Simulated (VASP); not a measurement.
Method: PBE GGA, VASP's PBE PAW potentials (set 64) (plane waves; VASP).

A VASP calculation is set up with these files.

File POSCAR:
```
SiNi
1
    5.2191770000     0.0000000000     0.0000000000
    0.0000000000     3.3714520000     0.0000000000
    0.0000000000     0.0000000000     5.6538840000
Si Ni
4 4
Direct
  0.8210900000   0.7500000000   0.5823200000
  0.1789100000   0.2500000000   0.4176800000
  0.6789100000   0.2500000000   0.0823200000
  0.3210900000   0.7500000000   0.9176800000
  0.5079500000   0.2500000000   0.6885200000
  0.4920500000   0.7500000000   0.3114800000
  0.9920500000   0.7500000000   0.1885200000
  0.0079500000   0.2500000000   0.8114800000
```

### INCAR
```
SYSTEM = SiNi
PREC = Accurate
ENCUT = 150
EDIFF = 1E-6
NELM = 100
ALGO = Normal
LREAL = .FALSE.
LASPH = .TRUE.
ISMEAR = 0
SIGMA = 0.2
GGA = PE
LMAXMIX = 4
LWAVE = .FALSE.
LCHARG = .FALSE.
ISIF = 2
```

KPOINTS:
```
Automatic
0
Gamma
 8 8 8
```

POTCAR, in this order: Si Ni (PBE.64 set). Program: vasp_std.

The run wrote:

OUTCAR:
```
 ion  position               nearest neighbor table
   1  0.821  0.750  0.582-   6 2.30   8 2.34   8 2.34   7 2.40   5 2.42   5 2.42   2 2.68   2 2.68
  LATTYP: Found a simple orthorhombic cell.
 ALAT       =     3.3714520000
 B/A-ratio  =     1.5480502169
 C/A-ratio  =     1.6769878379
 Subroutine PRICEL returns:
 Original cell was already a primitive cell.
 Subroutine GETGRP returns: Found  8 space group operations
The static configuration has the point symmetry S_2 .
 The point group associated with its full space group is D_2h.
The dynamic configuration has the point symmetry S_2 .
 Subroutine INISYM returns: Found  8 space group operations
 Subroutine IBZKPT returns following result:
 Found    125 irreducible k-points:

 Following reciprocal coordinates:
            Coordinates               Weight
  0.000000  0.000000  0.000000      1.000000
  0.125000  0.000000  0.000000      2.000000
  0.250000  0.000000  0.000000      2.000000
  0.375000  0.000000  0.000000      2.000000
  0.500000  0.000000  0.000000      1.000000
  0.000000  0.125000  0.000000      2.000000
  0.125000  0.125000  0.000000      4.000000
  0.250000  0.125000  0.000000      4.000000
  0.375000  0.125000  0.000000      4.000000
  0.500000  0.125000  0.000000      2.000000
  0.000000  0.250000  0.000000      2.000000
  0.125000  0.250000  0.000000      4.000000
  0.250000  0.250000  0.000000      4.000000
  0.375000  0.250000  0.000000      4.000000
  0.500000  0.250000  0.000000      2.000000
  0.000000  0.375000  0.000000      2.000000
  0.125000  0.375000  0.000000      4.000000
  0.250000  0.375000  0.000000      4.000000
  0.375000  0.375000  0.000000      4.000000
  0.500000  0.375000  0.000000      2.000000
  0.000000  0.500000  0.000000      1.000000
  0.125000  0.500000  0.000000      2.000000
  0.250000  0.500000  0.000000      2.000000
  0.375000  0.500000  0.000000      2.000000
  0.500000  0.500000  0.000000      1.000000
  0.000000  0.000000  0.125000      2.000000
  0.125000  0.000000  0.125000      4.000000
  0.250000  0.000000  0.125000      4.000000
  0.375000  0.000000  0.125000      4.000000
  0.500000  0.000000  0.125000      2.000000
  0.000000  0.125000  0.125000      4.000000
  0.125000  0.125000  0.125000      8.000000
  0.250000  0.125000  0.125000      8.000000
  0.375000  0.125000  0.125000      8.000000
  0.500000  0.125000  0.125000      4.000000
  0.000000  0.250000  0.125000      4.000000
  0.125000  0.250000  0.125000      8.000000
  0.250000  0.250000  0.125000      8.000000
  0.375000  0.250000  0.125000      8.000000
  0.500000  0.250000  0.125000      4.000000
   k-points           NKPTS =    125   k-points in BZ     NKDIM =    125   number of bands    NBANDS=     33
   number of dos      NEDOS =    301   number of ions     NIONS =      8
   total plane-waves  NPLWV =   8064
   dimension x,y,z NGX =    24 NGY =   14 NGZ =   24
   dimension x,y,z NGXF=    48 NGYF=   28 NGZF=   48
   ions per type =               4   4
   PREC   = accura    normal or accurate (medium, high low for compatibility)
   ISTART =      0    job   : 0-new  1-cont  2-samecut
   ICHARG =      2    charge: 1-file 2-atom 10-const
   ISPIN  =      1    spin polarized calculation?
   LNONCOLLINEAR =      F non collinear calculations
   LSORBIT =      F    spin-orbit coupling
   INIWAV =      1    electr: 0-lowe 1-rand  2-diag
   ENCUT  =  150.0 eV  11.02 Ry    3.32 a.u.   5.21  3.37  5.65*2*pi/ulx,y,z
   NELM   =    100;   NELMIN=  2; NELMDL= -5     # of ELM steps
   EDIFF  = 0.1E-05   stopping-criterion for ELM
   LREAL  =      F    real-space projection
...
```

File OSZICAR:
```
       N       E                     dE             d eps       ncg     rms          rms(c)
DAV:   1     0.104081734763E+03    0.10408E+03   -0.11405E+04  8274   0.598E+02
DAV:   2    -0.430813324386E+02   -0.14716E+03   -0.14312E+03  8997   0.164E+02
DAV:   3    -0.497175858734E+02   -0.66363E+01   -0.65386E+01 10096   0.348E+01
DAV:   4    -0.497984218925E+02   -0.80836E-01   -0.80694E-01  9468   0.378E+00
DAV:   5    -0.497998101660E+02   -0.13883E-02   -0.13877E-02 10261   0.421E-01    0.583E+01
DAV:   6    -0.531145191253E+02   -0.33147E+01   -0.54305E+02  8386   0.159E+02    0.344E+01
DAV:   7    -0.263254416358E+02    0.26789E+02   -0.86880E+01  9095   0.693E+01    0.123E+01
DAV:   8    -0.307539500661E+02   -0.44285E+01   -0.54925E+01  9730   0.468E+01    0.217E+01
DAV:   9    -0.254303720494E+02    0.53236E+01   -0.38231E+01  8837   0.418E+01    0.467E+00
DAV:  10    -0.254424415430E+02   -0.12069E-01   -0.11456E+00  8766   0.593E+00    0.337E+00
DAV:  11    -0.254787626872E+02   -0.36321E-01   -0.21302E-02  9901   0.831E-01    0.364E+00
DAV:  12    -0.254017075106E+02    0.77055E-01   -0.13611E+00  9338   0.800E+00    0.191E+00
DAV:  13    -0.253623678600E+02    0.39340E-01   -0.11144E-01  8743   0.231E+00    0.152E+00
DAV:  14    -0.253502069405E+02    0.12161E-01   -0.12494E-02  8637   0.509E-01    0.112E+00
DAV:  15    -0.253414739589E+02    0.87330E-02   -0.93262E-03  8833   0.394E-01    0.590E-01
DAV:  16    -0.253391125354E+02    0.23614E-02   -0.58178E-03  9317   0.411E-01    0.235E-01
DAV:  17    -0.253390366023E+02    0.75933E-04   -0.48579E-04  9146   0.128E-01    0.986E-02
DAV:  18    -0.253390049380E+02    0.31664E-04   -0.24554E-05  9489   0.213E-02    0.498E-02
DAV:  19    -0.253389911849E+02    0.13753E-04   -0.38808E-05  9012   0.254E-02    0.591E-03
DAV:  20    -0.253389914767E+02   -0.29176E-06   -0.18871E-06  6291   0.612E-03
   1 F= -.25338991E+02 E0= -.25319654E+02  d E =-.386752E-01
```

### OUTCAR
```
------------------------ aborting loop because EDIFF is reached ----------------------------------------
  FORCE on cell =-STRESS in cart. coord.  units (eV):
  Direction    XX          YY          ZZ          XY          YZ          ZX
  --------------------------------------------------------------------------------------
  Total     -193.7646478   -197.7834843   -194.2347611      0.0000000      0.0000000      0.0000000
  in kB    -3120.4643511  -3185.1853201  -3128.0352461      0.0000000      0.0000000      0.0000000
  external PRESSURE =   -3144.5616391 kB  Pullay stress =       0.0000000 kB
  volume of cell :       99.49
      direct lattice vectors                 reciprocal lattice vectors
     5.219177000  0.000000000  0.000000000     0.191601090  0.000000000  0.000000000
     0.000000000  3.371452000  0.000000000     0.000000000  0.296608108  0.000000000
     0.000000000  0.000000000  5.653884000     0.000000000  0.000000000  0.176869564
 POSITION                                       TOTAL-FORCE (eV/Angst)
 -----------------------------------------------------------------------------------
      4.28541      2.52859      3.29237        -0.226899      0.000000      0.093441
      0.93376      0.84286      2.36151         0.226899     -0.000000     -0.093441
      3.54335      0.84286      0.46543         0.226899     -0.000000      0.093441
      1.67583      2.52859      5.18846        -0.226899     -0.000000     -0.093441
      2.65108      0.84286      3.89281         0.191417     -0.000000     -0.310333
      2.56810      2.52859      1.76107        -0.191417     -0.000000      0.310333
      5.17768      2.52859      1.06587        -0.191417     -0.000000     -0.310333
      0.04149      0.84286      4.58801         0.191417      0.000000      0.310333
 -----------------------------------------------------------------------------------
    total drift:                                0.000000      0.000000      0.000000
  FREE ENERGIE OF THE ION-ELECTRON SYSTEM (eV)
  ---------------------------------------------------
  free  energy   TOTEN  =       -25.3389914767 eV

  energy  without entropy=      -25.3003163145  energy(sigma->0) =      -25.31965390
```
(Selected blocks of OUTCAR.)

A cut-off of 150 eV is far too low for nickel's 3d states, so the energy and forces are not converged. The pressure of about −314 GPa is almost wholly Pulay error, which pulls relaxed volumes low.

The structure comes from a computed database's SiNi entry. The cell was not relaxed at this level. The run is one of a series of settings (ENCUT = 150, KPOINTS 8×8×8 Γ-centred mesh against the base run), some of them coarse on purpose. The run is not spin-polarised, so no magnetic state was tried.
